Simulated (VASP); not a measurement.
The system is PmO.

```
CELL_PARAMETERS angstrom
3.15591 0.00000 0.00000
-1.57796 2.73310 0.00000
0.00000 0.00000 3.08001
ATOMIC_POSITIONS crystal
Pm 0.00000 0.00000 0.00000
O 0.66667 0.33333 0.50000
```

The cell comes from a database or a generator and needn't be the stable form of this composition.

Base run:

```yaml
Program: VASP 6.6.1
Functional: r2SCAN
Potentials_or_basis: VASP PAW PBE potentials, release 64 (Pm, O)
Cutoff: 520 eV
k_mesh: 7 × 7 × 6
Occupations: gaussian, width 0.05 eV
Spin: collinear spin, ferromagnetic start
Starting_moments: "[4.0, 0.0] μB"
Fixed_moment: 0 μB
Hubbard_terms: Pm f U = 5 eV
```

Its results: pressure 34.8 GPa; site moments Pm -0.18; O +0.01 μB.

**Question.** The run is repeated on the same cell with these changes: fixed moment from 0 μB to 4 μB; hubbard terms from Pm f U = 5 eV to Pm f U = 3 eV. What comes out?

**Answer.** Pressure 32.7 GPa; site moments Pm +4.02; O -0.07 μB.

Caveats: the magnetic or orbital state may not be the lowest; the pressure on the cell as given is tens of GPa; the PAW data sets were made with another functional, which shifts forces and pressure a little; the total moment is fixed, so each spin has its own Fermi level; the moment is held away from its start (some runs).

Cost: of two timed runs behind this (r2SCAN+U single point; inputs of 2 atoms), the shorter took 59 s of wall time and the longer 60 s, on one MPI rank of Intel Xeon 6975P-C (Granite Rapids). Launch command: `mpirun -np 1 vasp_std > vasp.out`. The hosts were shared with other jobs, which can slow a run.
